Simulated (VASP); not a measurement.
# LaCr2Si2C with PBEsol + U: from relaxation to properties, part 6 of 12

What structure does LaCr2Si2C take at this level, and what are its properties? The start is a computed cell from the Materials Project.

VASP 6.6.1, plane waves and PAW; the level of theory is named at each step.

Still holding for the runs below: The k-mesh is coarse for a metal. A U on the itinerant d states of such a compound is hard to justify; it moves the bands at the Fermi level and favours large moments.

So far, largest spin moment in the PAW sphere (μB): step 2 (magnetic order: ferromagnetic) 2.60; step 3 (magnetic order: antiferromagnetic within the cell) 2.78; step 4 (magnetic order: antiferromagnetic, q = (0, 0, 1/2)) 2.42; step 5 (magnetic order: antiferromagnetic, q = (1/2, 1/2, 1/2)) 2.70.

## Step 8: Relaxing cell and atoms (PBEsol + U)

This step: PBEsol, DFT+U (Cr d 4 eV), spin-polarised from a ferromagnetic start; plane waves and PAW (La, Cr_pv, Si, C) (VASP 6.6.1).

System of this step: LaCr2Si2C. Symmetry: P4/mmm, No. 123, tetragonal system. The conventional cell has a = 4.021 Å, b = 4.021 Å, c = 5.559 Å, α = 90.00°, β = 90.00°, γ = 90.00°. Nearest to La lie 2 C at 2.78 Å and 8 Si at 3.11 Å. Nearest to Cr lie 2 C at 2.01 Å and 4 Si at 2.53 Å. Nearest to Si lie 2 Si at 2.50 to 3.06 Å and 4 Cr at 2.53 Å and 4 La at 3.11 Å. C has 4 Cr at 2.01 Å and 2 La at 2.78 Å nearest. Farther neighbours are not listed.

The start need not lie at this functional's minimum. ISIF = 3 frees volume, shape and positions, and EDIFFG sets the threshold on forces and stress at which the search stops.

Input file INCAR:

```
SYSTEM = LaCr2Si2C
PREC = Accurate
ENCUT = 520
EDIFF = 1E-06
NELM = 150
ISMEAR = 0
SIGMA = 0.05
LREAL = .FALSE.
ALGO = Normal
GGA = PS
NBANDS = 35
ISPIN = 2
MAGMOM = -0.01 2.6 2.6 -0.14 -0.14 -0.31
LDAU = .TRUE.
LDAUTYPE = 2
LDAUL = -1 2 -1 -1
LDAUU = 0 4 0 0
LDAUJ = 0 0 0 0
LDAUPRINT = 1
LASPH = .TRUE.
LMAXMIX = 6
AMIX = 0.2
BMIX = 1E-04
AMIX_MAG = 0.8
BMIX_MAG = 1E-04
LORBIT = 11
LWAVE = .FALSE.
LCHARG = .FALSE.
KPAR = 8
IBRION = 2
NSW = 60
ISIF = 3
EDIFFG = -0.01
```

Input file POSCAR:

```
LaCr2Si2C
1.0
    4.0207253300      0.0000000000      0.0000000000
    0.0000000000      4.0207253300      0.0000000000
    0.0000000000      0.0000000000      5.5590229800
La Cr Si C
1 2 2 1
Direct
    0.0000000000      0.0000000000      0.0000000000
    0.0000000000      0.5000000000      0.5000000000
    0.5000000000      0.0000000000      0.5000000000
    0.5000000000      0.5000000000      0.7753029900
    0.5000000000      0.5000000000      0.2246970100
    0.0000000000      0.0000000000      0.5000000000
```

Input file KPOINTS:

```
Automatic mesh
0
Gamma
6 6 4
0 0 0
```

Potentials, in the order of the species: La, Cr_pv, Si and C (PBE family, release 64).

Command:

```console
$ mpirun -np 8 vasp_std
```

The program printed:

```text
[... set-up lines as in an earlier step ...]
 entering main loop
       N       E                     dE             d eps       ncg     rms          rms(c)
DAV:   1     0.450097050522E+03    0.45010E+03   -0.21696E+04  5232   0.182E+03
DAV:   2     0.207760132003E+02   -0.42932E+03   -0.39546E+03  4454   0.401E+02
DAV:   3    -0.453382912587E+02   -0.66114E+02   -0.61210E+02  5489   0.144E+02
DAV:   4    -0.503176429990E+02   -0.49794E+01   -0.47670E+01  7424   0.409E+01
DAV:   5    -0.505590459898E+02   -0.24140E+00   -0.23923E+00  6656   0.751E+00    0.340E+01
DAV:   6    -0.454974049703E+02    0.50616E+01   -0.11279E+02  6760   0.606E+01    0.209E+01
DAV:   7    -0.411956460818E+02    0.43018E+01   -0.40011E+01  6729   0.404E+01    0.102E+01
DAV:   8    -0.416675948878E+02   -0.47195E+00   -0.38311E+00  6888   0.106E+01    0.695E+00
DAV:   9    -0.419693957076E+02   -0.30180E+00   -0.14997E+00  6405   0.686E+00    0.391E+00
DAV:  10    -0.420357313146E+02   -0.66336E-01   -0.46299E-01  6925   0.363E+00    0.266E+00
DAV:  11    -0.420323286079E+02    0.34027E-02   -0.18470E-01  6122   0.210E+00    0.141E+00
DAV:  12    -0.420535659171E+02   -0.21237E-01   -0.67110E-02  6839   0.174E+00    0.501E-01
DAV:  13    -0.420563974847E+02   -0.28316E-02   -0.12465E-02  7512   0.570E-01    0.387E-01
DAV:  14    -0.420566474790E+02   -0.24999E-03   -0.14954E-03  6637   0.185E-01    0.290E-01
DAV:  15    -0.420572655684E+02   -0.61809E-03   -0.20869E-03  6176   0.192E-01    0.144E-01
DAV:  16    -0.420576592332E+02   -0.39366E-03   -0.85903E-04  6768   0.140E-01    0.694E-02
DAV:  17    -0.420577499026E+02   -0.90669E-04   -0.24563E-04  6829   0.848E-02    0.403E-02
DAV:  18    -0.420577760582E+02   -0.26156E-04   -0.67903E-05  7200   0.423E-02    0.254E-02
DAV:  19    -0.420578001356E+02   -0.24077E-04   -0.78639E-05  6205   0.417E-02    0.154E-02
DAV:  20    -0.420578034921E+02   -0.33565E-05   -0.17184E-05  7640   0.181E-02    0.892E-03
DAV:  21    -0.420578050964E+02   -0.16043E-05   -0.45633E-06  5447   0.103E-02    0.391E-03
DAV:  22    -0.420578055017E+02   -0.40531E-06   -0.12701E-06  4656   0.752E-03
   1 F= -.42057806E+02 E0= -.42056778E+02  d E =-.420578E+02  mag=     4.5356
 curvature:   0.00 expect dE= 0.000E+00 dE for cont linesearch  0.000E+00
 trial: gam= 0.00000 g(F)=  0.554E-01 g(S)=  0.110E+00 ort = 0.000E+00 (trialstep = 0.100E+01)
 search vector abs. value=  0.166E+00
 bond charge predicted
       N       E                     dE             d eps       ncg     rms          rms(c)
DAV:   1    -0.434452181205E+02   -0.13874E+01   -0.26262E+01  6096   0.472E+01    0.120E+01
DAV:   2    -0.426469377781E+02    0.79828E+00   -0.11317E+01  6694   0.238E+01    0.583E+00
DAV:   3    -0.422530199742E+02    0.39392E+00   -0.14706E+00  7071   0.961E+00    0.285E+00
DAV:   4    -0.421515028872E+02    0.10152E+00   -0.35821E-01  7088   0.368E+00    0.151E+00
DAV:   5    -0.421203217413E+02    0.31181E-01   -0.77989E-02  6914   0.174E+00    0.721E-01
DAV:   6    -0.421137318270E+02    0.65899E-02   -0.31354E-02  7142   0.871E-01    0.430E-01
DAV:   7    -0.421137028956E+02    0.28931E-04   -0.36864E-03  7475   0.277E-01    0.306E-01
DAV:   8    -0.421137031203E+02   -0.22466E-06   -0.10873E-03  6845   0.180E-01    0.192E-01
DAV:   9    -0.421138580456E+02   -0.15493E-03   -0.83959E-04  6756   0.170E-01    0.752E-02
DAV:  10    -0.421139259873E+02   -0.67942E-04   -0.23191E-04  7620   0.707E-02    0.420E-02
DAV:  11    -0.421139388552E+02   -0.12868E-04   -0.33544E-05  7268   0.312E-02    0.307E-02
DAV:  12    -0.421139565305E+02   -0.17675E-04   -0.51406E-05  6301   0.300E-02    0.159E-02
DAV:  13    -0.421139658172E+02   -0.92867E-05   -0.32735E-05  7120   0.223E-02    0.112E-02
DAV:  14    -0.421139685089E+02   -0.26918E-05   -0.87979E-06  6981   0.123E-02    0.711E-03
DAV:  15    -0.421139694963E+02   -0.98732E-06   -0.41022E-06  4648   0.938E-03
   2 F= -.42113969E+02 E0= -.42112522E+02  d E =-.561640E-01  mag=     4.6343
[... from here on, the cycles between the ionic steps are left out ...]
   3 F= -.42120782E+02 E0= -.42119600E+02  d E =-.629770E-01  mag=     4.6108
   4 F= -.42136383E+02 E0= -.42135042E+02  d E =-.156010E-01  mag=     4.6508
   5 F= -.42136604E+02 E0= -.42135329E+02  d E =-.158218E-01  mag=     4.6588
   6 F= -.42136611E+02 E0= -.42135322E+02  d E =-.158287E-01  mag=     4.6578
   7 F= -.42137644E+02 E0= -.42136480E+02  d E =-.103281E-02  mag=     4.6550
   8 F= -.42137661E+02 E0= -.42136512E+02  d E =-.104986E-02  mag=     4.6544
   9 F= -.42137680E+02 E0= -.42136538E+02  d E =-.193571E-04  mag=     4.6575
 trial-energy change:   -0.000019  1 .order   -0.000007   -0.000106    0.000093
 step:   0.6267(harm=  0.5357)  dis= 0.00038  next Energy=   -42.137697 (dE=-0.362E-04)
 bond charge predicted
       N       E                     dE             d eps       ncg     rms          rms(c)
DAV:   1    -0.421378998142E+02   -0.21887E-03   -0.35465E-03  5478   0.537E-01    0.137E-01
DAV:   2    -0.421377493645E+02    0.15045E-03   -0.12473E-03  6996   0.273E-01    0.516E-02
DAV:   3    -0.421377113251E+02    0.38039E-04   -0.14215E-04  6878   0.849E-02    0.307E-02
DAV:   4    -0.421376934143E+02    0.17911E-04   -0.68927E-05  6848   0.554E-02    0.113E-02
DAV:   5    -0.421376920447E+02    0.13696E-05   -0.63280E-06  6349   0.133E-02    0.684E-03
DAV:   6    -0.421376913878E+02    0.65690E-06   -0.33362E-06  4854   0.934E-03
  10 F= -.42137691E+02 E0= -.42136549E+02  d E =-.303267E-04  mag=     4.6563
 curvature:  -0.27 expect dE=-0.306E-05 dE for cont linesearch -0.610E-07
 trial: gam= 0.13842 g(F)=  0.684E-05 g(S)=  0.435E-05 ort =-0.500E-05 (trialstep = 0.929E+00)
 search vector abs. value=  0.120E-04
 reached required accuracy - stopping structural energy minimisation
```

It took 4.2 min on 8 MPI ranks of AMD EPYC 7R43, shared host; peak memory 2.9 GiB; 33 min of CPU time.

OUTCAR, selected parts (step 8):

```text
   k-points           NKPTS =     30   k-points in BZ     NKDIM =     30   number of bands    NBANDS=     35

   NELECT =      47.0000    total number of electrons

atom =   2  type =  2  l = 2

 onsite density matrix

spin component  1

  0.4330  0.0000 -0.0000 -0.0000  0.0000
  0.0000  0.7946 -0.0000  0.0000 -0.0000
 -0.0000 -0.0000  0.7440 -0.0000 -0.0990
 -0.0000  0.0000 -0.0000  0.7809  0.0000
  0.0000 -0.0000 -0.0990  0.0000  0.7008

spin component  2

  0.1499 -0.0000  0.0000  0.0000 -0.0000
 -0.0000  0.0801  0.0000 -0.0000  0.0000
  0.0000  0.0000  0.1251  0.0000  0.1155
  0.0000 -0.0000  0.0000  0.1567 -0.0000
 -0.0000  0.0000  0.1155 -0.0000  0.2458

 occupancies and eigenvectors

  o =  0.0551  v =  0.0000  0.0000  0.0000  0.0000  0.0000  0.0000  0.0000  0.8553  0.0000 -0.5181      0.0000  0.0000  0.0000  0.0000  0.0000  0.0000  0.0000  0.0000  0.0000  0.0000
  o =  0.0801  v =  0.0000  0.0000  0.0000  0.0000  0.0000  0.0000 -1.0000  0.0000 -0.0000 -0.0000      0.0000  0.0000  0.0000  0.0000  0.0000  0.0000  0.0000  0.0000  0.0000  0.0000
  o =  0.1499  v =  0.0000  0.0000  0.0000  0.0000  0.0000  1.0000  0.0000  0.0000  0.0000  0.0000      0.0000  0.0000  0.0000  0.0000  0.0000  0.0000  0.0000  0.0000  0.0000  0.0000
  o =  0.1567  v =  0.0000  0.0000  0.0000  0.0000  0.0000  0.0000  0.0000  0.0000 -1.0000 -0.0000      0.0000  0.0000  0.0000  0.0000  0.0000  0.0000  0.0000  0.0000  0.0000  0.0000
  o =  0.3158  v =  0.0000  0.0000  0.0000  0.0000  0.0000  0.0000  0.0000 -0.5181  0.0000 -0.8553      0.0000  0.0000  0.0000  0.0000  0.0000  0.0000  0.0000  0.0000  0.0000  0.0000
  o =  0.4330  v =  1.0000  0.0000  0.0000  0.0000  0.0000  0.0000  0.0000  0.0000  0.0000  0.0000      0.0000  0.0000  0.0000  0.0000  0.0000  0.0000  0.0000  0.0000  0.0000  0.0000
  o =  0.6210  v =  0.0000  0.0000 -0.6274 -0.0000 -0.7787  0.0000  0.0000  0.0000  0.0000  0.0000      0.0000  0.0000  0.0000  0.0000  0.0000  0.0000  0.0000  0.0000  0.0000  0.0000
  o =  0.7809  v =  0.0000  0.0000  0.0000 -1.0000 -0.0000  0.0000  0.0000  0.0000  0.0000  0.0000      0.0000  0.0000  0.0000  0.0000  0.0000  0.0000  0.0000  0.0000  0.0000  0.0000
  o =  0.7946  v =  0.0000  1.0000  0.0000  0.0000 -0.0000  0.0000  0.0000  0.0000  0.0000  0.0000      0.0000  0.0000  0.0000  0.0000  0.0000  0.0000  0.0000  0.0000  0.0000  0.0000
  o =  0.8237  v =  0.0000 -0.0000  0.7787  0.0000 -0.6274  0.0000  0.0000  0.0000  0.0000  0.0000      0.0000  0.0000  0.0000  0.0000  0.0000  0.0000  0.0000  0.0000  0.0000  0.0000

atom =   3  type =  2  l = 2

 onsite density matrix

spin component  1

  0.4330 -0.0000 -0.0000 -0.0000 -0.0000
 -0.0000  0.7809 -0.0000  0.0000  0.0000
 -0.0000 -0.0000  0.7440 -0.0000  0.0990
 -0.0000  0.0000 -0.0000  0.7946  0.0000
 -0.0000  0.0000  0.0990  0.0000  0.7008

spin component  2

  0.1499 -0.0000  0.0000 -0.0000  0.0000
 -0.0000  0.1567 -0.0000 -0.0000 -0.0000
  0.0000 -0.0000  0.1251  0.0000 -0.1155
 -0.0000 -0.0000  0.0000  0.0801 -0.0000
  0.0000 -0.0000 -0.1155 -0.0000  0.2458

 occupancies and eigenvectors

  o =  0.0551  v =  0.0000  0.0000  0.0000  0.0000  0.0000  0.0000 -0.0000 -0.8553  0.0000 -0.5181      0.0000  0.0000  0.0000  0.0000  0.0000  0.0000  0.0000  0.0000  0.0000  0.0000
  o =  0.0801  v =  0.0000  0.0000  0.0000  0.0000  0.0000  0.0000  0.0000  0.0000  1.0000  0.0000      0.0000  0.0000  0.0000  0.0000  0.0000  0.0000  0.0000  0.0000  0.0000  0.0000
  o =  0.1499  v =  0.0000  0.0000  0.0000  0.0000  0.0000  1.0000  0.0000  0.0000  0.0000  0.0000      0.0000  0.0000  0.0000  0.0000  0.0000  0.0000  0.0000  0.0000  0.0000  0.0000
  o =  0.1567  v =  0.0000  0.0000  0.0000  0.0000  0.0000  0.0000 -1.0000 -0.0000  0.0000  0.0000      0.0000  0.0000  0.0000  0.0000  0.0000  0.0000  0.0000  0.0000  0.0000  0.0000
  o =  0.3158  v =  0.0000  0.0000  0.0000  0.0000  0.0000  0.0000  0.0000 -0.5181 -0.0000  0.8553      0.0000  0.0000  0.0000  0.0000  0.0000  0.0000  0.0000  0.0000  0.0000  0.0000
  o =  0.4330  v =  1.0000  0.0000  0.0000  0.0000  0.0000  0.0000  0.0000  0.0000  0.0000  0.0000      0.0000  0.0000  0.0000  0.0000  0.0000  0.0000  0.0000  0.0000  0.0000  0.0000
  o =  0.6210  v =  0.0000  0.0000 -0.6274  0.0000  0.7787  0.0000  0.0000  0.0000  0.0000  0.0000      0.0000  0.0000  0.0000  0.0000  0.0000  0.0000  0.0000  0.0000  0.0000  0.0000
  o =  0.7809  v =  0.0000 -1.0000 -0.0000 -0.0000  0.0000  0.0000  0.0000  0.0000  0.0000  0.0000      0.0000  0.0000  0.0000  0.0000  0.0000  0.0000  0.0000  0.0000  0.0000  0.0000
  o =  0.7946  v =  0.0000 -0.0000 -0.0000  1.0000 -0.0000  0.0000  0.0000  0.0000  0.0000  0.0000      0.0000  0.0000  0.0000  0.0000  0.0000  0.0000  0.0000  0.0000  0.0000  0.0000
  o =  0.8237  v =  0.0000 -0.0000 -0.7787 -0.0000 -0.6274  0.0000  0.0000  0.0000  0.0000  0.0000      0.0000  0.0000  0.0000  0.0000  0.0000  0.0000  0.0000  0.0000  0.0000  0.0000

 E-fermi :   9.4316

 spin component 1
 k-point     1 :       0.0000    0.0000    0.0000
  band No.  band energies     occupation
    ...
     21       6.8803      1.00000
     22       7.1515      1.00000
     23       7.1515      1.00000
     24       7.7911      1.00000
     25       8.9967      1.00000
     26       9.6756      0.00000
     27       9.7238      0.00000
     28       9.7238      0.00000
     29       9.8146      0.00000
     30      11.5897      0.00000
    ...

 k-point     2 :       0.1667    0.0000    0.0000
  band No.  band energies     occupation
    ...
     22       7.0311      1.00000
     23       7.1749      1.00000
     24       7.3559      1.00000
     25       9.2312      1.00000
     26       9.3915      0.87165
     27       9.5054      0.01850
     28      10.0504      0.00000
     29      10.1241      0.00000
     30      10.5532      0.00000
     31      11.6373      0.00000
    ...

  Total       -0.0009609     -0.0009609     -0.0232215      0.0000000      0.0000000     -0.0000000
  in kB       -0.0166894     -0.0166894     -0.4033085      0.0000000      0.0000000     -0.0000000
  external PRESSURE =      -0.1455625 kB  Pullay stress =       0.0000000 kB

 POSITION                                       TOTAL-FORCE (eV/Angst)
 -----------------------------------------------------------------------------------
      0.00000      0.00000      0.00000        -0.000000     -0.000000      0.000000
     -0.00000      2.03555      2.78298        -0.000000     -0.000000      0.000000
      2.03555     -0.00000      2.78298        -0.000000     -0.000000      0.000000
      2.03555      2.03555      4.37543        -0.000000     -0.000000      0.008420
      2.03555      2.03555      1.19052         0.000000      0.000000     -0.008420
     -0.00000     -0.00000      2.78298        -0.000000     -0.000000      0.000000
 -----------------------------------------------------------------------------------
    total drift:                                0.000000     -0.000000      0.000000

  FREE ENERGIE OF THE ION-ELECTRON SYSTEM (eV)
  ---------------------------------------------------
  free  energy   TOTEN  =       -42.1376913878 eV

  energy  without entropy=      -42.1354056246  energy(sigma->0) =      -42.13654851

 reached required accuracy - stopping structural energy minimisation

 magnetization (x)
# of ion       s       p       d       f       tot
--------------------------------------------------
    1       -0.004  -0.006   0.007  -0.025  -0.029
    2        0.011   0.019   2.688   0.000   2.718
    3        0.011   0.019   2.688   0.000   2.718
    4       -0.032  -0.115   0.000   0.000  -0.147
    5       -0.032  -0.115   0.000   0.000  -0.147
    6       -0.037  -0.301   0.000   0.000  -0.338
--------------------------------------------------
tot         -0.083  -0.499   5.382  -0.025   4.776

[... 6 parts as in an earlier step ...]

[... 15 further parts left out ...]
```

CONTCAR:

```
LaCr2Si2C
   1.00000000000000
     4.0711014606082765   -0.0000000000000000    0.0000000000000000
     0.0000000000000000    4.0711014606082765    0.0000000000000000
    -0.0000000000000000   -0.0000000000000000    5.5659539941276943
  La              Cr              Si              C
     1     2     2     1
Direct
     0.0000000000000000    0.0000000000000000    0.0000000000000000
     0.0000000000000000    0.5000000000000000    0.5000000000000000
     0.5000000000000000    0.0000000000000000    0.5000000000000000
     0.5000000000000000    0.5000000000000000    0.7861062429682111
     0.5000000000000000    0.5000000000000000    0.2138937570317892
     0.0000000000000000    0.0000000000000000    0.5000000000000000
```

The magnetic order is the lowest of the few collinear ones that converged above; longer or canted patterns were not tried. The run keeps the 16 symmetry operations of its start, so it cannot find a distortion of lower symmetry.

The steps of the relaxation:

| step | energy less that of the first step (eV) | largest force (eV/Å) | pressure (GPa) | volume (Å³) |
| --- | --- | --- | --- | --- |
| 1 | 0.0000 | 0.7575 | 3.43 | 89.87 |
| 2 | -0.0562 | 0.3147 | -2.58 | 94.09 |
| 3 | -0.0630 | 0.4166 | -1.29 | 93.05 |
| 4 | -0.0786 | 0.0770 | -0.15 | 92.29 |
| 5 | -0.0788 | 0.0220 | 0.08 | 92.17 |
| 6 | -0.0788 | 0.0327 | 0.00 | 92.19 |
| 7 | -0.0798 | 0.0132 | 0.09 | 92.17 |
| 8 | -0.0799 | 0.0097 | 0.11 | 92.16 |
| 9 | -0.0799 | 0.0067 | -0.11 | 92.30 |
| 10 | -0.0799 | 0.0084 | -0.01 | 92.25 |

| conventional cell, symmetrised | before | after | change |
| --- | --- | --- | --- |
| a (Å) | 4.021 | 4.071 | +1.3 % |
| b (Å) | 4.021 | 4.071 | +1.3 % |
| c (Å) | 5.559 | 5.566 | +0.1 % |
| volume (Å³/atom) | 14.98 | 15.37 | +2.6 % |

The atoms that moved most (Å, as changes of fractional coordinates times the final cell):

| atom | dx | dy | dz | length |
| --- | --- | --- | --- | --- |
| Si5 | 0.000 | 0.000 | -0.060 | 0.060 |
| Si4 | 0.000 | 0.000 | 0.060 | 0.060 |

The relaxed structure:

```xyz
6
Lattice="4.0711 0.0000 0.0000 0.0000 4.0711 0.0000 0.0000 0.0000 5.5660" Properties=species:S:1:pos:R:3 pbc="T T T"
La    0.0000    0.0000    0.0000
Cr    0.0000    2.0356    2.7830
Cr    2.0356    0.0000    2.7830
Si    2.0356    2.0356    4.3754
Si    2.0356    2.0356    1.1905
C     0.0000    0.0000    2.7830
```

Numbers from this step:

```yaml
electrons: 47
bands: 35
irreducible_k_points: 30
symmetry_operations: 16
free_energy_toten: -42.14 eV
energy_at_zero_smearing: -42.14 eV
fermi_energy: 9.432 eV
pressure: -0.01456 GPa
moment_of_the_cell_from_the_last_line_of_the_log: 4.656 μB
scf_cycles_over_all_ionic_steps: 99
```

Spin moment in the PAW sphere by atom:

| atom | spin moment in the PAW sphere (μB) |
| --- | --- |
| La1 | -0.03 |
| Cr2 | 2.72 |
| Cr3 | 2.72 |
| Si4 | -0.15 |
| Si5 | -0.15 |
| C6 | -0.34 |

It ends with a largest force of 0.008 eV/Å and a pressure of -0.01 GPa.

(Part 6 of 12 ends here.)

[Lines on the potential files, build, host, timing and source positions are cut from VASP's logs without a mark.]

[Logs are printed without paths, hosts, clocks, repeated set-up lines and the standing remarks that a program may print on its own settings, such as how far it seeks lower states.]

[Hosts, paths, dates, database ids (printed as entryN), source tags and the programs' standing remarks are cut or masked in the printed files.]

[A measured line is paired with the nearest computed mode of its activity, which favours agreement.]

[In band tables of VASP the shares of atoms and orbitals are scaled to a sum of 1 inside the atoms' spheres.]
